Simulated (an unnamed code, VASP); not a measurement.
Two plane-wave programs on LuBe

Contents of INCAR:

```
SYSTEM = LuBe
PREC     = Accurate       ! precision mode
ENCUT    = 600            ! plane-wave cutoff, eV
EDIFF    = 1E-6           ! SCF threshold, eV
ISMEAR   = 0              ! smearing method
SIGMA    = 0.1            ! smearing width, eV
LREAL    = .FALSE.        ! projectors in reciprocal space
LASPH    = .TRUE.         ! aspherical terms in the spheres
NELM     = 80             ! most SCF steps
ALGO     = Fast           ! electronic algorithm
ISIF     = 3              ! what is computed and relaxed
LWAVE    = .FALSE.        ! write WAVECAR
LCHARG   = .FALSE.        ! write CHGCAR
GGA      = PE             ! functional
IBRION   = 2              ! ionic algorithm
NSW      = 100            ! ionic steps
EDIFFG   = -0.01          ! ionic threshold
```

The input KPOINTS:

```
regular mesh
0
G
  16 16 16
  0 0 0
```

POSCAR

```
LuBe
1.0
    3.3162176694      0.0000000000      0.0000000000
    0.0000000000      3.3162176694      0.0000000000
    0.0000000000      0.0000000000      3.3162176694
Lu Be
1 1
Direct
    0.0000000000      0.0000000000      0.0000000000
    0.5000000000      0.5000000000      0.5000000000
```

Input for the unnamed code:

```yaml
crystal:
  lattice:
    - [3.3162176694, 0.0, 0.0]
    - [0.0, 3.3162176694, 0.0]
    - [0.0, 0.0, 3.3162176694]
  atoms:
    - { symbol: Lu, position: [0.0, 0.0, 0.0] }
    - { symbol: Be, position: [0.5, 0.5, 0.5] }
basis:
  ecutwfc: 420
kpoints:
  mp_grid: { grid: [16, 16, 16] }
hamiltonian:
  xc: pbe
scf:
  occupations: { method: gaussian, width: 0.1 }
output:
  forces: true
  stress: true
  eigenvalues: true
relax:
  adjacent_minimum: "off"
  f_tol: 0.01
  max_steps: 80
  cell: { stress_tol: 0.05 }
```

Change from the starting cell: species swapped into the MgNi type (Pm-3m, No. 221).

Alike in both runs: task relaxation of cell and atoms; functional PBE; k mesh 16 × 16 × 16; occupations gaussian, width 0.1 eV; no spin polarisation.

|  | VASP | unnamed code |
| --- | --- | --- |
| version | VASP 6.6.1 | unnamed code |
| potentials or method | VASP PAW PBE potentials, release 64 (Lu, Be) | scalar-relativistic, plane waves, PAW |
| plane-wave cutoff (eV) | 600 | 420 |
| valence electrons in the cell | 27 | 27 |

|  | VASP | unnamed code | unnamed code less VASP |
| --- | --- | --- | --- |
| gap on the k mesh at the Fermi level, each at its own relaxed structure (eV) | none | none | - |
| relaxed volume (Å³/atom) | 18.39 | 18.30 | -0.088 |
| relaxed cell length with the largest relative difference (Å) | 3.326 | 3.320 | -0.0053 |

A gap of «none» marks a metal or a gap that the smearing closes.

The runs have no spin-orbit coupling, so splittings on Lu are missing.

Cost of the runs:

- unnamed code: 15 s of wall time on 1 thread of an Intel Xeon 6975P-C (Granite Rapids), started by `dft run input.yaml --threads 1 --pin off --max-ram 2048MiB --backend cpu --events-out ev --progress --plain --runs-dir out`.

Each time is that of a single run on a shared host, so it is rough. The unnamed code's time covers its whole relaxation, of 4 steps. The unnamed code was a development build. These times show the scale of the cost.
